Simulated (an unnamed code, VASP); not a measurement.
**WO2: VASP beside the unnamed code**

Wanted: the spread between two codes on one cell, functional and k mesh. The cell is taken from a series of runs on this material, whose earlier steps may have relaxed, scaled, displaced or heated it; both programs get it as it stands.

Method: plane waves, with VASP 6.6.1 beside it; LDA, in the unnamed code.

## 1. The structure

The cell holds 3 atoms: 1 W and 2 O. Its edges and angles: a = 2.997 Å, b = 2.997 Å, c = 28.308 Å, α = 90.0°, β = 90.0°, γ = 120.0°. Vacuum lies along c.

Structure file:

```xyz
3
Lattice="2.9973 0.0000 0.0000 -1.4986 2.5957 0.0000 0.0000 0.0000 28.3080" Properties=species:S:1:pos:R:3
W     0.0000    0.0000   10.0000
O     0.0000    1.7305   11.0994
O     1.4986    0.8652    8.9006
```

## 2. VASP: zone-centre phonons, LDA

Second derivatives magnify differences that forces hide, and they need a tight electronic threshold.

Lines of VASP's logs that name or quote its potential files are left out.

Input file INCAR:

```
SYSTEM = WO2
PREC = Accurate
ENCUT = 600
EDIFF = 1E-08
NELM = 120
ISMEAR = 1
SIGMA = 0.2
LREAL = .FALSE.
ALGO = Normal
GGA = PW92
NBANDS = 15
LASPH = .TRUE.
LORBIT = 11
LWAVE = .FALSE.
LCHARG = .FALSE.
ISIF = 2
IBRION = 8
GGA_COMPAT = .FALSE.
NELMDL = -8
KPAR = 2
```

Input file POSCAR:

```
WO2
1.0
    2.9972852933      0.0000000000      0.0000000000
   -1.4986426467      2.5957252064      0.0000000000
    0.0000000000      0.0000000000     28.3080000000
W O
1 2
Direct
    0.0000000000      0.0000000000      0.3532570298
    0.3333333333      0.6666666667      0.3920943637
    0.6666666667      0.3333333333      0.3144196959
```

Input file KPOINTS:

```
Automatic mesh
0
Gamma
18 18 1
0 0 0
```

PAW data sets: W and O (LDA family, release 64).

Launch:

```console
mpirun -np 2 vasp_std
```

Numbers of over 12 decimals in the logs are rounded to 6 here.

What it wrote:

```text
[banner, memory and clock lines left out]
running    2 mpi-ranks, on    1 nodes
 distrk:  each k-point on    1 cores,    2 groups
 distr:  one band on    1 cores,    1 groups

 POSCAR found type information on POSCAR W O
 POSCAR found :  2 types and       3 ions
|                                                                             |
|               ----> ADVICE to this user running VASP <----                  |
|                                                                             |
|     You enforced a specific xc type in the INCAR file but a different       |
|     [... a line on the potential file left out ...]
|     I HOPE YOU KNOW WHAT YOU ARE DOING!                                     |
|                                                                             |

 LDA part: xc-table for (Slater(with rela. corr.)+PW92), standard interpolation
 POSCAR, INCAR and KPOINTS ok, starting setup
 FFT: planning ... GRIDC
 FFT: planning ... GRID_SOFT
 FFT: planning ... GRID
 WAVECAR not read
 entering main loop
       N       E                     dE             d eps       ncg     rms          rms(c)
DAV:   1     0.175695488250E+03    0.17570E+03   -0.68453E+03  1110   0.974E+02
DAV:   2    -0.100244526042E+02   -0.18572E+03   -0.17334E+03  1997   0.208E+02
DAV:   3    -0.346275872217E+02   -0.24603E+02   -0.24384E+02  1523   0.997E+01
DAV:   4    -0.350742448051E+02   -0.44666E+00   -0.44419E+00  1560   0.157E+01
DAV:   5    -0.350801117771E+02   -0.58670E-02   -0.58634E-02  1404   0.165E+00
DAV:   6    -0.350802219438E+02   -0.11017E-03   -0.11012E-03  1586   0.220E-01
DAV:   7    -0.350802251839E+02   -0.32401E-05   -0.32403E-05  1510   0.316E-02
DAV:   8    -0.350802252878E+02   -0.10398E-06   -0.10350E-06  1565   0.524E-03    0.354E+01
DAV:   9    -0.307529388977E+02    0.43273E+01   -0.19611E+01  1257   0.373E+01    0.118E+01
DAV:  10    -0.304547272232E+02    0.29821E+00   -0.38906E+00  1299   0.182E+01    0.120E+01
DAV:  11    -0.302386185531E+02    0.21611E+00   -0.67592E-01  1608   0.804E+00    0.422E+00
DAV:  12    -0.302162915090E+02    0.22327E-01   -0.67190E-02  1418   0.271E+00    0.789E-01
DAV:  13    -0.302161555239E+02    0.13599E-03   -0.29824E-03  1615   0.416E-01    0.312E-01
DAV:  14    -0.302160022631E+02    0.15326E-03   -0.10903E-03  1565   0.260E-01    0.164E-01
[...]
DAV:  22    -0.302160950253E+02   -0.95615E-06   -0.13744E-08  1308   0.485E-04    0.235E-04
DAV:  23    -0.302160960024E+02   -0.97707E-06   -0.29523E-08  1309   0.564E-04    0.358E-04
DAV:  24    -0.302160962702E+02   -0.26776E-06   -0.39227E-09  1252   0.230E-04    0.107E-04
DAV:  25    -0.302160964390E+02   -0.16884E-06   -0.29667E-09  1196   0.207E-04    0.726E-05
DAV:  26    -0.302160964641E+02   -0.25036E-07   -0.16084E-10  1290   0.990E-05    0.302E-05
DAV:  27    -0.302160965208E+02   -0.56744E-07   -0.88323E-10  1080   0.108E-04    0.306E-05
DAV:  28    -0.302160965308E+02   -0.10054E-07   -0.66005E-11  1108   0.509E-05    0.313E-06
DAV:  29    -0.302160965345E+02   -0.36962E-08    0.33788E-11  1220   0.270E-05
   1 F= -.30216097E+02 E0= -.30214976E+02  d E =-.336196E-02
 Linear response reoptimize wavefunctions to high precision
DAV:   1    -0.302160965358E+02   -0.12708E-08    0.52665E-11  1248   0.140E-05
DAV:   2    -0.302160965358E+02   -0.12733E-10    0.55241E-11  1115   0.429E-06
 Linear response DOF=           4
 Linear response progress:
  Degree of freedom:   1/  4
       N       E                     dE             d eps       ncg     rms          rms(c)
RMM:   1    -0.109306149527E+00   -0.10931E+00   -0.83206E-02  6117   0.203E+00
RMM:   2    -0.105053097560E+00    0.42531E-02   -0.48270E-03  4243   0.485E-01    0.164E-01
RMM:   3    -0.104703399544E+00    0.34970E-03   -0.23755E-04  4324   0.885E-02    0.949E-02
RMM:   4    -0.104705514910E+00   -0.21154E-05   -0.29563E-04  4344   0.105E-01    0.959E-03
RMM:   5    -0.104742809483E+00   -0.37295E-04   -0.28503E-06  4711   0.115E-02    0.395E-03
RMM:   6    -0.104763319534E+00   -0.20510E-04   -0.73250E-07  4711   0.394E-03    0.807E-04
RMM:   7    -0.104763054248E+00    0.26529E-06   -0.48555E-08  4734   0.114E-03    0.228E-04
RMM:   8    -0.104763313692E+00   -0.25944E-06    0.85093E-08  4918   0.248E-04    0.369E-05
RMM:   9    -0.104763249626E+00    0.64067E-07   -0.72214E-09  5097   0.542E-05    0.132E-05
RMM:  10    -0.104763277818E+00   -0.28192E-07    0.69510E-09  4769   0.198E-05    0.267E-06
RMM:  11    -0.104763283322E+00   -0.55042E-08   -0.70390E-09  4940   0.698E-06    0.933E-07
 first order change of Fermi-energy   0.70031E-02
 force on displaced ion       1 direction 1 :  -9.271   0.000   0.000
 Linear response progress:
  Degree of freedom:   2/  4
       N       E                     dE             d eps       ncg     rms          rms(c)
RMM:   1    -0.164469357258E+00   -0.16447E+00   -0.51686E-02  2879   0.238E+00
RMM:   2    -0.156012053736E+00    0.84573E-02   -0.76706E-03  1759   0.665E-01    0.171E-01
RMM:   3    -0.153979423010E+00    0.20326E-02   -0.18545E-03  1863   0.217E-01    0.119E-01
RMM:   4    -0.153353450908E+00    0.62597E-03   -0.14525E-03  1902   0.250E-01    0.555E-02
RMM:   5    -0.153269187889E+00    0.84263E-04   -0.20608E-04  1903   0.638E-02    0.209E-02
RMM:   6    -0.153361140430E+00   -0.91953E-04   -0.15841E-05  1942   0.275E-02    0.405E-03
RMM:   7    -0.153353859714E+00    0.72807E-05   -0.25181E-06  1858   0.854E-03    0.249E-03
RMM:   8    -0.153352828299E+00    0.10314E-05   -0.11033E-05  2012   0.144E-02    0.156E-03
RMM:   9    -0.153355120014E+00   -0.22917E-05   -0.88796E-07  1948   0.338E-03    0.895E-04
RMM:  10    -0.153358355251E+00   -0.32352E-05   -0.13068E-06  2062   0.373E-03    0.446E-04
RMM:  11    -0.153359274827E+00   -0.91958E-06   -0.76818E-07  2056   0.227E-03    0.263E-04
RMM:  12    -0.153359719031E+00   -0.44420E-06    0.21974E-07  2120   0.176E-03    0.125E-04
RMM:  13    -0.153359809181E+00   -0.90149E-07   -0.29761E-07  2091   0.613E-04    0.686E-05
RMM:  14    -0.153359718531E+00    0.90650E-07    0.48722E-07  2073   0.370E-04    0.378E-05
RMM:  15    -0.153359767017E+00   -0.48486E-07    0.12293E-07  2076   0.211E-04    0.151E-05
RMM:  16    -0.153359843092E+00   -0.76075E-07   -0.79529E-09  2029   0.144E-04    0.905E-06
RMM:  17    -0.153359808842E+00    0.34250E-07    0.57549E-08  2046   0.935E-05    0.294E-06
RMM:  18    -0.153359815627E+00   -0.67852E-08    0.17261E-08  1982   0.429E-05    0.104E-06
 first order change of Fermi-energy  -0.86175E-02
 force on displaced ion       1 direction 3 :  -0.000   0.000 -28.107
 Linear response progress:
  Degree of freedom:   3/  4
       N       E                     dE             d eps       ncg     rms          rms(c)
RMM:   1    -0.351392680308E+00   -0.35139E+00    0.31983E-01 10372   0.434E+00
RMM:   2    -0.347004098242E+00    0.43886E-02   -0.72928E-03  7529   0.674E-01    0.275E-01
RMM:   3    -0.348110673286E+00   -0.11066E-02   -0.49927E-04  7279   0.148E-01    0.155E-01
RMM:   4    -0.349704148337E+00   -0.15935E-02   -0.33067E-04  6925   0.129E-01    0.167E-02
RMM:   5    -0.349601182048E+00    0.10297E-03   -0.15927E-05  8306   0.267E-02    0.449E-03
RMM:   6    -0.349550248035E+00    0.50934E-04   -0.94293E-07  7758   0.645E-03    0.183E-03
RMM:   7    -0.349545277110E+00    0.49709E-05   -0.14265E-07  8943   0.188E-03    0.123E-03
RMM:   8    -0.349544474941E+00    0.80217E-06   -0.39222E-08  8746   0.786E-04    0.295E-04
RMM:   9    -0.349544804586E+00   -0.32964E-06   -0.13585E-08  8960   0.163E-04    0.386E-05
RMM:  10    -0.349544864607E+00   -0.60022E-07   -0.45777E-08  8814   0.532E-05    0.238E-05
RMM:  11    -0.349544857816E+00    0.67913E-08    0.12465E-08  9268   0.236E-05    0.251E-06
 first order change of Fermi-energy   0.68841E-04
 force on displaced ion       2 direction 1 :  -6.342  -0.061   0.039
 Linear response progress:
  Degree of freedom:   4/  4
       N       E                     dE             d eps       ncg     rms          rms(c)
RMM:   1    -0.405621198503E+00   -0.40562E+00    0.25332E-01  2194   0.426E+00
RMM:   2    -0.395137816452E+00    0.10483E-01   -0.67706E-03  1683   0.696E-01    0.536E-01
RMM:   3    -0.395492641971E+00   -0.35483E-03   -0.15119E-03  1889   0.258E-01    0.312E-01
RMM:   4    -0.396670112972E+00   -0.11775E-02   -0.76780E-04  1720   0.180E-01    0.102E-01
RMM:   5    -0.396699048176E+00   -0.28935E-04   -0.21945E-04  1900   0.977E-02    0.291E-02
RMM:   6    -0.396330276612E+00    0.36877E-03   -0.61965E-05  1887   0.551E-02    0.540E-03
RMM:   7    -0.396311278494E+00    0.18998E-04   -0.18175E-06  1943   0.816E-03    0.207E-03
RMM:   8    -0.396286906339E+00    0.24372E-04   -0.69501E-07  1858   0.369E-03    0.115E-03
RMM:   9    -0.396251300877E+00    0.35605E-04   -0.13869E-06  1945   0.479E-03    0.700E-04
RMM:  10    -0.396226181921E+00    0.25119E-04   -0.12564E-06  2024   0.403E-03    0.333E-04
RMM:  11    -0.396221581783E+00    0.46001E-05   -0.19191E-07  2058   0.144E-03    0.235E-04
RMM:  12    -0.396217396432E+00    0.41854E-05   -0.11671E-07  2083   0.970E-04    0.101E-04
RMM:  13    -0.396215162513E+00    0.22339E-05    0.22668E-08  2123   0.713E-04    0.483E-05
RMM:  14    -0.396214380481E+00    0.78203E-06   -0.41283E-08  2083   0.238E-04    0.259E-05
RMM:  15    -0.396213724992E+00    0.65549E-06   -0.51346E-08  2091   0.212E-04    0.138E-05
RMM:  16    -0.396213488047E+00    0.23694E-06    0.18810E-08  2058   0.126E-04    0.758E-06
RMM:  17    -0.396213387992E+00    0.10006E-06    0.17949E-08  2051   0.849E-05    0.536E-06
RMM:  18    -0.396213337821E+00    0.50171E-07    0.29294E-08  2059   0.588E-05    0.157E-06
RMM:  19    -0.396213318695E+00    0.19126E-07    0.22259E-09  1984   0.376E-05    0.143E-06
RMM:  20    -0.396213305334E+00    0.13361E-07    0.56236E-09  1867   0.215E-05    0.835E-07
RMM:  21    -0.396213295307E+00    0.10027E-07   -0.19314E-10  1845   0.170E-05    0.279E-07
RMM:  22    -0.396213293747E+00    0.15600E-08    0.13939E-09  1834   0.109E-05    0.169E-07
 first order change of Fermi-energy  -0.23955E+01
 force on displaced ion       2 direction 3 :   0.000  -0.000 -16.577
 Linear response finished
```

Hardware: 2 MPI ranks of Intel Xeon 6975P-C (Granite Rapids), shared host.

From OUTCAR (step 2):

```text
ion  position               nearest neighbor table
   1  0.000  0.000  0.353-   2 2.05   3 2.05   3 2.05   2 2.05   3 2.05   2 2.05
   2  0.333  0.667  0.392-   1 2.05   1 2.05   1 2.05
   3  0.667  0.333  0.314-   1 2.05   1 2.05   1 2.05

  LATTYP: Found a hexagonal cell.
 ALAT       =     2.9972852933
 C/A-ratio  =     9.4445463911

 Subroutine GETGRP returns: Found 12 space group operations
 (whereof  6 operations were pure point group operations)

The static configuration has the point symmetry C_3v.
 The point group associated with its full space group is D_3d.

 Found     37 irreducible k-points:

   k-points           NKPTS =     37   k-points in BZ     NKDIM =     37   number of bands    NBANDS=     15

   dimension x,y,z NGX =    24 NGY =   24 NGZ =  240
   dimension x,y,z NGXF=    48 NGYF=   48 NGZF=  480

   ENCUT  =  600.0 eV  44.10 Ry    6.64 a.u.   5.99  5.99 56.54*2*pi/ulx,y,z

   NELECT =      18.0000    total number of electrons

 k-points in reciprocal lattice and weights: Automatic mesh
   0.00000000  0.00000000  0.00000000       0.003
   0.05555556  0.00000000  0.00000000       0.019
   0.11111111  0.00000000  0.00000000       0.019
   0.16666667  0.00000000  0.00000000       0.019
   0.22222222  0.00000000  0.00000000       0.019
   0.27777778  0.00000000  0.00000000       0.019
   0.33333333  0.00000000  0.00000000       0.019
   0.38888889  0.00000000  0.00000000       0.019
   0.44444444  0.00000000  0.00000000       0.019
[...]
0.33333333  0.27777778  0.00000000       0.037
   0.33333333  0.33333333  0.00000000       0.006

 average (electrostatic) potential at core
       1 -52.0064       2 -82.0150       3 -82.0150

  Total       -3.8975129     -3.8975129      0.0810567      0.0000000      0.0000000     -0.0000000
  in kB      -28.3532049    -28.3532049      0.5896623      0.0000000      0.0000000     -0.0000000
  external PRESSURE =     -18.7055825 kB  Pullay stress =       0.0000000 kB

  energy-cutoff  :      600.00
  volume of cell :      220.24
      direct lattice vectors                 reciprocal lattice vectors
     2.997285293  0.000000000  0.000000000     0.333635241  0.192624396  0.000000000
    -1.498642647  2.595725206  0.000000000     0.000000000  0.385248792  0.000000000
     0.000000000  0.000000000 28.308000000     0.000000000  0.000000000  0.035325703

 POSITION                                       TOTAL-FORCE (eV/Angst)
 -----------------------------------------------------------------------------------
      0.00000      0.00000     10.00000        -0.000000      0.000000     -0.000000
     -0.00000      1.73048     11.09941        -0.000000      0.000000      0.075431
      1.49864      0.86524      8.90059         0.000000     -0.000000     -0.075431
 -----------------------------------------------------------------------------------
    total drift:                               -0.000000     -0.000000      0.000003

 Eigenvectors and eigenvalues of the dynamical matrix
 ----------------------------------------------------

   1 f  =   17.085225 THz   107.349635 2PiTHz  569.901765 cm-1    70.658782 meV
             X         Y         Z           dx          dy          dz
      0.000000  0.000000 10.000000     0.000000    0.000000    0.000000
     -0.000000  1.730483 11.099407     0.000000    0.000000   -0.707107
      1.498643  0.865242  8.900593    -0.000000   -0.000000    0.707107

   2 f  =   15.870944 THz    99.720080 2PiTHz  529.397697 cm-1    65.636919 meV
             X         Y         Z           dx          dy          dz
      0.000000  0.000000 10.000000     0.000000    0.000000    0.385148
     -0.000000  1.730483 11.099407     0.000000    0.000000   -0.652557
      1.498643  0.865242  8.900593    -0.000000   -0.000000   -0.652557

   3 f  =   11.154785 THz    70.087584 2PiTHz  372.083591 cm-1    46.132465 meV
             X         Y         Z           dx          dy          dz
      0.000000  0.000000 10.000000     0.000000    0.000000   -0.000000
     -0.000000  1.730483 11.099407     0.434067   -0.558199   -0.000000
      1.498643  0.865242  8.900593    -0.434067    0.558199   -0.000000

   4 f  =   11.154785 THz    70.087584 2PiTHz  372.083591 cm-1    46.132465 meV
             X         Y         Z           dx          dy          dz
      0.000000  0.000000 10.000000     0.000000    0.000000    0.000000
     -0.000000  1.730483 11.099407     0.558199    0.434067    0.000000
      1.498643  0.865242  8.900593    -0.558199   -0.434067    0.000000

   5 f  =    9.035445 THz    56.771373 2PiTHz  301.389994 cm-1    37.367580 meV
             X         Y         Z           dx          dy          dz
      0.000000  0.000000 10.000000    -0.238522    0.306722    0.000000
     -0.000000  1.730483 11.099407     0.399970   -0.514333    0.000000
      1.498643  0.865242  8.900593     0.399970   -0.514333    0.000000

   6 f  =    9.035445 THz    56.771373 2PiTHz  301.389994 cm-1    37.367580 meV
             X         Y         Z           dx          dy          dz
      0.000000  0.000000 10.000000    -0.306722   -0.238522   -0.000000
     -0.000000  1.730483 11.099407     0.514333    0.399970   -0.000000
      1.498643  0.865242  8.900593     0.514333    0.399970   -0.000000

   7 f/i=    0.001954 THz     0.012278 2PiTHz    0.065181 cm-1     0.008081 meV
             X         Y         Z           dx          dy          dz
      0.000000  0.000000 10.000000     0.000000    0.000000   -0.922855
     -0.000000  1.730483 11.099407     0.000000    0.000000   -0.272340
      1.498643  0.865242  8.900593     0.000000    0.000000   -0.272340

   8 f/i=    0.034448 THz     0.216441 2PiTHz    1.149048 cm-1     0.142464 meV
             X         Y         Z           dx          dy          dz
      0.000000  0.000000 10.000000    -0.565986   -0.727110   -0.000000
     -0.000000  1.730483 11.099407    -0.168762   -0.216806   -0.000000
      1.498643  0.865242  8.900593    -0.168762   -0.216806   -0.000000

   9 f/i=    0.034448 THz     0.216441 2PiTHz    1.149048 cm-1     0.142464 meV
             X         Y         Z           dx          dy          dz
      0.000000  0.000000 10.000000    -0.727110    0.565986    0.000000
     -0.000000  1.730483 11.099407    -0.216806    0.168762    0.000000
      1.498643  0.865242  8.900593    -0.216806    0.168762    0.000000

 ELASTIC MODULI CONTR FROM IONIC RELAXATION (kBar)
 Direction    XX          YY          ZZ          XY          YZ          ZX
 --------------------------------------------------------------------------------
 XX        -423.3044   -163.4444   -311.7802      0.0000    122.5046     -0.0000
 YY        -163.4444   -423.3044   -311.7802      0.0000   -122.5046      0.0000
 ZZ        -311.7802   -311.7802   -331.3407      0.0000     -0.0000     -0.0000
 XY           0.0000      0.0000      0.0000   -129.9300      0.0000    146.0329
 YZ         122.5046   -122.5046     -0.0000      0.0000   -115.5035      0.0000
 ZX          -0.0000      0.0000     -0.0000    146.0329      0.0000   -164.1315
 --------------------------------------------------------------------------------
```

This run has no spin polarisation, so a moment on W, if there is one, isn't seen. The data set W keeps the semicore shell frozen, which is cheaper and a little less accurate.

(Continued in part 2 of 2.)

[Lines on the potential files, build, host, timing and source positions are cut from VASP's logs without a mark.]

[Logs are printed without paths, hosts, clocks, repeated set-up lines and the standing remarks that a program may print on its own settings, such as how far it seeks lower states.]

[Hosts, paths, dates, database ids (printed as entryN), source tags and the programs' standing remarks are cut or masked in the printed files.]

[VASP runs that did not converge can be left out without a line of their own.]
